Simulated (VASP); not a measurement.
Write the native input for VASP 6.6.1 that does the following.

| Quantity | Value |
| --- | --- |
| Task | single point |
| Functional | PBE |
| Potentials or basis | VASP PAW PBE potentials, release 64 (In_d, Sb, N) |
| Cutoff | 520 eV |
| k mesh | 4 × 4 × 4 |
| Occupations | gaussian, width 0.1 eV |
| Spin | no spin polarisation |
| Dipole correction | no |
| Further INCAR settings | ALGO = Normal; EDIFF = 1e-07; NBANDS = 24 |

The structure of InSb3N lies in POSCAR:

```
InSb3N
1.0
    3.9904599170      0.0000000000      0.0000000000
    0.0000000000      3.9904599170      0.0000000000
    0.0000000000      0.0000000000      3.9904599170
In Sb N
1 3 1
Direct
    0.0000000000      0.0000000000      0.0000000000
    0.5000000000      0.5000000000      0.0000000000
    0.0000000000      0.5000000000      0.5000000000
    0.5000000000      0.0000000000      0.5000000000
    0.5000000000      0.5000000000      0.5000000000
```

The cell comes from a database or a generator and needn't be the stable form of this composition.

The input as run:

INCAR

```
SYSTEM = InSb3N
ALGO = Normal
EDIFF = 1E-7
ENCUT = 520
GGA = PE
ISIF = 2
ISMEAR = 0
LASPH = .True.
LCHARG = .False.
LREAL = .False.
LWAVE = .False.
NBANDS = 24
NELM = 100
PREC = Accurate
SIGMA = 0.1
```

KPOINTS

```
k-points
0
Gamma
  4 4 4
  0 0 0
```

Potentials or basis: VASP PAW PBE potentials, release 64 (In_d, Sb, N).

Launch:

```bash
$ cat potpaw_PBE.64/In_d/POTCAR potpaw_PBE.64/Sb/POTCAR potpaw_PBE.64/N/POTCAR > POTCAR
$ mpirun -np 1 vasp_std > vasp.out
```

Results of the run:

- Pressure: 152.7 GPa
- Band gap on the k mesh: none (metal or under the smearing width)

Caveat: the k mesh is coarse (spacing up to 0.39 Å⁻¹), so the values aren't converged; the pressure on the cell as given is tens of GPa.

It took 16 s on 1 thread of Intel(R) Xeon(R) Platinum 8559C (Emerald Rapids), on a shared host, peak memory 0.17 GiB.
